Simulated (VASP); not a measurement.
# MgI2 (P-3m1) in VASP: single point with r2SCAN

Aim: the single point of MgI2 with r2SCAN.

All numbers are computed with VASP 6.6.1; they aren't measurements. Logs are shortened: lines on timing, memory, paths and dates and some standing lists are left out, and cuts for length are marked.

**1. Starting point**

The structure is trigonal, space group P-3m1 (No. 164). The conventional cell has a = 4.280 Å, b = 4.280 Å, c = 6.787 Å, α = 90.00°, β = 90.00°, γ = 120.00°. I (site symmetry 3m) has 3 Mg at 2.96 Å as nearest neighbours. Mg (site symmetry -3m) is surrounded by 6 I at 2.96 Å.

The cell was built by a generator and needn't be a form met in nature.

**2. Single point, r2SCAN**

POSCAR

```
MgI2
1.0
    4.2800000000      0.0000000000      0.0000000000
   -2.1400000000      3.7065887282      0.0000000000
    0.0000000000      0.0000000000      6.7865643605
I Mg
2 1
Direct
    0.3333333333      0.6666666667      0.0020209916
    0.6666666667      0.3333333333      0.4805371479
    0.0000000000      0.0000000000      0.2412790698
```

INCAR.step1

```
PREC     = Accurate       # precision mode
ENCUT    = 520            # plane-wave cutoff, eV
ISMEAR   = 0              # smearing method
SIGMA    = 0.01           # smearing width, eV
LREAL    = False          # projectors in reciprocal space
LASPH    = True           # aspherical terms in the spheres
NELM     = 60             # most SCF steps
NBANDS   = 15             # bands
GGA      = PE             # functional
ALGO     = Normal         # electronic algorithm
EDIFF    = 1E-4           # SCF threshold, eV
LWAVE    = True           # write WAVECAR
LCHARG   = False          # write CHGCAR
```

INCAR.step2

```
PREC     = Accurate       # precision mode
ENCUT    = 520            # plane-wave cutoff, eV
EDIFF    = 1E-6           # SCF threshold, eV
ISMEAR   = 0              # smearing method
SIGMA    = 0.01           # smearing width, eV
LREAL    = False          # projectors in reciprocal space
LASPH    = True           # aspherical terms in the spheres
NELM     = 60             # most SCF steps
ALGO     = Normal         # electronic algorithm
ISIF     = 2              # what is computed and relaxed
LWAVE    = False          # write WAVECAR
LCHARG   = False          # write CHGCAR
METAGGA  = R2SCAN         # meta-GGA
LMIXTAU  = True         
NBANDS   = 15             # bands
ISTART   = 1
```

KPOINTS

```
Automatic mesh
0
Gamma
  8 8 4
```

Potentials or basis: VASP PAW PBE potentials, release 64 (I, Mg).

On the command line:

```sh
$ cat potpaw_PBE.64/I/POTCAR potpaw_PBE.64/Mg/POTCAR > POTCAR
$ cp INCAR.step1 INCAR
$ mpirun -np 1 vasp_std > vasp.out
$ cp INCAR.step2 INCAR
$ mpirun -np 1 vasp_std > vasp.out
```

OUTCAR:

```text
PREC = Accurate
   ENCUT = 520
   EDIFF = 1E-6
   ISMEAR = 0
   LREAL = False
   LASPH = True
   NELM = 60
   ISIF = 2
   METAGGA = R2SCAN
   ISTART = 1

 ion  position               nearest neighbor table
   1  0.333  0.667  0.002-   3 2.96   3 2.96   3 2.96
   2  0.667  0.333  0.481-   3 2.96   3 2.96   3 2.96
   3  0.000  0.000  0.241-   2 2.96   2 2.96   2 2.96   1 2.96   1 2.96   1 2.96

  LATTYP: Found a hexagonal cell.
 ALAT       =     4.2800000000
 C/A-ratio  =     1.5856458786

  Lattice vectors:

 A1 = (   4.2800000000,   0.0000000000,   0.0000000000)
 A2 = (  -2.1400000000,   3.7065887282,   0.0000000000)
 A3 = (   0.0000000000,   0.0000000000,   6.7865643605)

Analysis of symmetry for initial positions (statically):
=====================================================================
 Subroutine PRICEL returns:
 Original cell was already a primitive cell.

 Routine SETGRP: Setting up the symmetry group for a
 hexagonal supercell.

 Subroutine GETGRP returns: Found 12 space group operations
 (whereof  6 operations were pure point group operations)
 out of a pool of 24 trial point group operations.

The static configuration has the point symmetry C_3v.
 The point group associated with its full space group is D_3d.

Analysis of symmetry for dynamics (positions and initial velocities):
=====================================================================
 Subroutine PRICEL returns:
 Original cell was already a primitive cell.

 Routine SETGRP: Setting up the symmetry group for a
 hexagonal supercell.

 Subroutine GETGRP returns: Found 12 space group operations
 (whereof  6 operations were pure point group operations)
 out of a pool of 24 trial point group operations.

The dynamic configuration has the point symmetry C_3v.
 The point group associated with its full space group is D_3d.

 Subroutine INISYM returns: Found 12 space group operations
 (whereof  6 operations are pure point group operations),
 and found     1 'primitive' translations

----------------------------------------------------------------------------------------

                                     Primitive cell

  volume of cell :     107.6634

  direct lattice vectors                    reciprocal lattice vectors
     4.280000000  0.000000000  0.000000000     0.233644860  0.134894923  0.000000000
    -2.140000000  3.706588728  0.000000000     0.000000000  0.269789845  0.000000000
     0.000000000  0.000000000  6.786564360     0.000000000  0.000000000  0.147349962

  length of vectors
     4.280000000  4.280000000  6.786564360     0.269789845  0.269789845  0.147349962

  position of ions in fractional coordinates (direct lattice)
     0.333333333  0.666666667  0.002020992
     0.666666667  0.333333333  0.480537148
     0.000000000  0.000000000  0.241279070

  ion indices of the primitive-cell ions
   primitive index   ion index
                 1           1
                 2           2
                 3           3

----------------------------------------------------------------------------------------

 KPOINTS: Automatic mesh

Automatic generation of k-mesh.
 Grid dimensions read from file:
 generate k-points for:    8    8    4

 Generating k-lattice:

  Cartesian coordinates                     Fractional coordinates (reciprocal lattice)
     0.029205607  0.016861865  0.000000000     0.125000000  0.000000000  0.000000000
     0.000000000  0.033723731  0.000000000     0.000000000  0.125000000  0.000000000
     0.000000000  0.000000000  0.036837490     0.000000000  0.000000000  0.250000000

  Length of vectors
     0.033723731  0.033723731  0.036837490

  Shift w.r.t. Gamma in fractional coordinates (k-lattice)
     0.000000000  0.000000000  0.000000000

 Subroutine IBZKPT returns following result:
 ===========================================

 Found     35 irreducible k-points:

 Following reciprocal coordinates:
            Coordinates               Weight
  0.000000  0.000000  0.000000      1.000000
  0.125000 -0.000000  0.000000      6.000000
  0.250000 -0.000000  0.000000      6.000000
  0.375000 -0.000000  0.000000      6.000000
  0.500000 -0.000000  0.000000      3.000000
  0.125000  0.125000  0.000000      6.000000
[... 16 lines left out ...]
 -0.125000  0.500000  0.250000     12.000000
  0.250000  0.250000  0.250000     12.000000
 [... further k-points ...]
   k-points           NKPTS =     35   k-points in BZ     NKDIM =     35   number of bands    NBANDS=     15
   number of dos      NEDOS =    301   number of ions     NIONS =      3
   total plane-waves  NPLWV =  51200
   dimension x,y,z NGX =    32 NGY =   32 NGZ =   50
   dimension x,y,z NGXF=    64 NGYF=   64 NGZF=  100
   ions per type =               2   1
   NGX,Y,Z   is equivalent  to a cutoff of  12.43, 12.43, 12.25 a.u.
   NGXF,Y,Z  is equivalent  to a cutoff of  24.86, 24.86, 24.50 a.u.
 SYSTEM =  unknown system
   PREC   = accura    normal or accurate (medium, high low for compatibility)
   ISTART =      1    job   : 0-new  1-cont  2-samecut
   ICHARG =      0    charge: 1-file 2-atom 10-const
   ISPIN  =      1    spin polarized calculation?
   LNONCOLLINEAR =      F non collinear calculations
   LSORBIT =      F    spin-orbit coupling
   LASPH  =      T    aspherical Exc in radial PAW
   ENCUT  =  520.0 eV  38.22 Ry    6.18 a.u.   7.96  7.96 12.62*2*pi/ulx,y,z
   NELM   =     60;   NELMIN=  2; NELMDL=  0     # of ELM steps
   EDIFF  = 0.1E-05   stopping-criterion for ELM
   LREAL  =      F    real-space projection
   EDIFFG = 0.1E-04   stopping-criterion for IOM
   NSW    =      0    number of steps for IOM
   IBRION =     -1    ionic relax: 0-MD 1-quasi-New 2-CG
   NFREE  =      0    steps in history (QN), initial steepest desc. (CG)
   ISIF   =      2    stress and relaxation
   ISYM   =      2    0-nonsym 1-usesym 2-fastsym
   POTIM  = 0.5000    time-step for ionic-motion
   TEBEG  =    0.0;   TEEND  =   0.0 temperature during run
   PSTRESS=    0.0 pullay stress
   NELECT =      16.0000    total number of electrons
   NUPDOWN=      -1.0000    fix difference up-down
   EMIN   =  10.00;   EMAX   =-10.00  energy-range for DOS
   EFERMI =   0.00;   METHOD = LEGACY
   ISMEAR =     0;   SIGMA  =   0.01  broadening in eV -4-tet -1-fermi 0-gaus
   EFERMI_NEDOS =   21; number of points for ismear=-14 and -15
   IALGO  =     38    algorithm
   IMIX   =      4    mixing-type and parameters
     AMIX     =   0.40;   BMIX     =  1.00
     AMIX_MAG =   1.60;   BMIX_MAG =  1.00
  volume/ion in A,a.u.               =      35.89       242.18
  Fermi-wavevector in a.u.,A,eV,Ry     =   0.867146  1.638668 10.230789  0.751942
  Thomas-Fermi vector in A             =   1.985637
   LORBIT       =      0    0 simple, 1 ext, 2 COOP (PROOUT), +10 PAW based schemes
   METAGGA = R2SCAN    functional components
   LHFCALC =     F    Hartree Fock is set to
   AEXX    =    0.0000 exact exchange contribution
   IVDW    =     0    specifies the selected vdW correction
   LEPSILON=     F    determine dielectric tensor
   LRPA    =     F    only Hartree local field effects (RPA)
 non-spin polarized calculation
 Gauss-broadening in eV      SIGMA  =   0.01
  energy-cutoff  :      520.00
  volume of cell :      107.66
 maximum number of plane-waves:      2916
   NGX = 15   NGY = 15   NGZ = 25

 number of electron      16.0000000 magnetization

 Free energy of the ion-electron system (eV)
  ---------------------------------------------------
  ext. energy  EPLUGINS =         0.00000000
  ---------------------------------------------------
  free energy    TOTEN  =       -56.90954733 eV

  energy without entropy =      -56.90954733  energy(sigma->0) =      -56.90954733

 E-fermi :   1.8523     XC(G=0):  -8.3551

 val. band max:        1.7670108297   @ k =   0.0000   0.0000   0.0000
 cond. band min:       5.6455022228   @ k =   0.5000  -0.0000   0.2500
 fundamental gap:      3.8784913931
 Fermi energy:         1.8522830918

 k-point     1 :       0.0000    0.0000    0.0000
  band No.  band energies     occupation
      1     -10.6856      2.00000
      2      -9.9280      2.00000
      3      -1.6905      2.00000
      4       0.9632      2.00000
      5       0.9632      2.00000
      6       1.3814      2.00000
      7       1.3814      2.00000
      8       1.7670      2.00000
      9       5.7998      0.00000
     10       6.8008      0.00000
     11       8.6344      0.00000
     12       8.6344      0.00000
     13       9.9965      0.00000
     14      10.2341      0.00000
     15      10.2341      0.00000

 k-point     2 :       0.1250   -0.0000    0.0000
  band No.  band energies     occupation
      1     -10.6117      2.00000
      2      -9.8972      2.00000
      3      -1.5891      2.00000
      4       0.4318      2.00000
      5       0.7824      2.00000
      6       0.9344      2.00000
      7       1.3784      2.00000
      8       1.7022      2.00000
      9       6.3613      0.00000
     10       7.3068      0.00000
     11       8.1761      0.00000
     12       8.8782      0.00000
     13       9.6710      0.00000
     14      10.3534      0.00000
     15      10.4583      0.00000

 k-point     3 :       0.2500   -0.0000    0.0000
  band No.  band energies     occupation
      1     -10.4144      2.00000
      2      -9.8302      2.00000
      3      -1.3648      2.00000
      4      -0.5339      2.00000
      5       0.1574      2.00000
      6       0.4549      2.00000
      7       1.2895      2.00000
      8       1.4747      2.00000
      9       6.4939      0.00000
     10       7.6474      0.00000
     11       8.5772      0.00000
     12       9.2039      0.00000
     13       9.3734      0.00000
     14       9.9740      0.00000
     15      11.0030      0.00000

 k-point     4 :       0.3750   -0.0000    0.0000
  band No.  band energies     occupation
      1     -10.1709      2.00000
      2      -9.7911      2.00000
      3      -1.5860      2.00000
      4      -0.9318      2.00000
      5      -0.2353      2.00000
      6       0.1946      2.00000
      7       1.0936      2.00000
      8       1.1671      2.00000
      9       5.9287      0.00000
     10       7.6386      0.00000
     11       8.0485      0.00000
     12       9.1360      0.00000
     13      10.2446      0.00000
     14      11.0307      0.00000
     15      11.5086      0.00000
[... 307 lines left out ...]
 k-point    22 :       0.3750    0.1250    0.2500
  band No.  band energies     occupation
      1     -10.0186      2.00000
      2      -9.8203      2.00000
      3      -1.8064      2.00000
      4      -1.0782      2.00000
      5      -0.2789      2.00000
      6       0.3321      2.00000
      7       0.6380      2.00000
      8       1.1282      2.00000
      9       6.0251      0.00000
     10       7.8879      0.00000
     11       8.5992      0.00000
     12       8.9404      0.00000
     13       9.5423      0.00000
     14      11.1881      0.00000
     15      11.6077      0.00000

 k-point    23 :      -0.1250    0.5000    0.2500
  band No.  band energies     occupation
      1     -10.0167      2.00000
      2      -9.8226      2.00000
      3      -1.7365      2.00000
      4      -1.2068      2.00000
      5      -0.1667      2.00000
      6       0.1835      2.00000
      7       0.7651      2.00000
      8       1.0986      2.00000
      9       6.1333      0.00000
     10       7.6733      0.00000
     11       8.5407      0.00000
     12       9.0291      0.00000
     13       9.3898      0.00000
     14      11.1887      0.00000
     15      12.2177      0.00000

 k-point    24 :       0.2500    0.2500    0.2500
  band No.  band energies     occupation
      1     -10.0255      2.00000
      2      -9.8147      2.00000
      3      -1.5648      2.00000
      4      -1.0529      2.00000
      5      -0.4948      2.00000
      6       0.1190      2.00000
      7       0.5480      2.00000
      8       1.1687      2.00000
      9       6.5486      0.00000
     10       8.2936      0.00000
     11       8.9137      0.00000
     12       9.2652      0.00000
     13       9.5898      0.00000
     14       9.9371      0.00000
     15      11.0158      0.00000

 [... further k-points ...]
[... 5 lines left out ...]
  --------------------------------------------------------------------------------------
  -------------------------------------------------------------------------------------
  Total       -0.7619485     -0.7619485      0.3418864      0.0000000      0.0000000      0.0000000
  in kB      -11.3388252    -11.3388252      5.0877330      0.0000000      0.0000000      0.0000000
  external PRESSURE =      -5.8633058 kB  Pullay stress =       0.0000000 kB

 VOLUME and BASIS-vectors are now :
 -----------------------------------------------------------------------------
  energy-cutoff  :      520.00
  volume of cell :      107.66
      direct lattice vectors                 reciprocal lattice vectors
     4.280000000  0.000000000  0.000000000     0.233644860  0.134894923  0.000000000
    -2.140000000  3.706588728  0.000000000     0.000000000  0.269789845  0.000000000
     0.000000000  0.000000000  6.786564360     0.000000000  0.000000000  0.147349962

 POSITION                                       TOTAL-FORCE (eV/Angst)
 -----------------------------------------------------------------------------------
     -0.00000      2.47106      0.01372         0.000000     -0.000000      0.021377
      2.14000      1.23553      3.26120        -0.000000      0.000000     -0.021377
      0.00000      0.00000      1.63746        -0.000000     -0.000000     -0.000000
 -----------------------------------------------------------------------------------
    total drift:                                0.000000     -0.000000     -0.000346

  FREE ENERGIE OF THE ION-ELECTRON SYSTEM (eV)
  ---------------------------------------------------
  free  energy   TOTEN  =       -56.9095473257 eV

  energy  without entropy=      -56.9095473257  energy(sigma->0) =      -56.90954733
```

Run time: 3.6 min. Hardware: 1 thread of AMD EPYC 7R13 (Zen 3), shared host; peak memory 0.22 GiB.

What came out:

```
Free energy            : -56.9095 eV
Pressure               : -0.6 GPa
Largest force          : 0.021 eV/Å
Band gap on the k mesh : 3.88 eV, indirect (least direct gap 4.03 eV)
```

Forces on the atoms (eV/Å):
```
I    0.000  0.000  0.021
I    0.000  0.000 -0.021
Mg   0.000  0.000  0.000
```

Stress tensor (GPa, compression positive):
```
-1.13  0.00  0.00
 0.00 -1.13  0.00
 0.00  0.00  0.51
```

Levels at points of the mesh, in eV from the valence-band top:
```tsv
k point	band 4	band 5	band 6	band 7	band 8	band 9	band 10	band 11	band 12	band 13
(0.00, 0.00, 0.00)	-0.80	-0.80	-0.39	-0.39	0.00	4.03	5.03	6.87	6.87	8.23
(0.50, 0.00, 0.00)	-2.81	-1.87	-1.67	-0.95	-0.65	3.93	5.78	6.04	7.30	8.81
(0.00, 0.00, 0.50)	-1.38	-0.70	-0.70	-0.49	-0.49	4.87	5.16	6.66	6.66	8.08
(0.50, 0.00, 0.50)	-3.21	-1.50	-1.14	-0.90	-0.84	3.93	5.68	6.33	6.65	8.14
```

Caveat: the PAW data sets were made with another functional, which shifts forces and pressure a little; spin-orbit coupling is left out, which moves the levels of the heavy elements. A k mesh can miss the band edges.
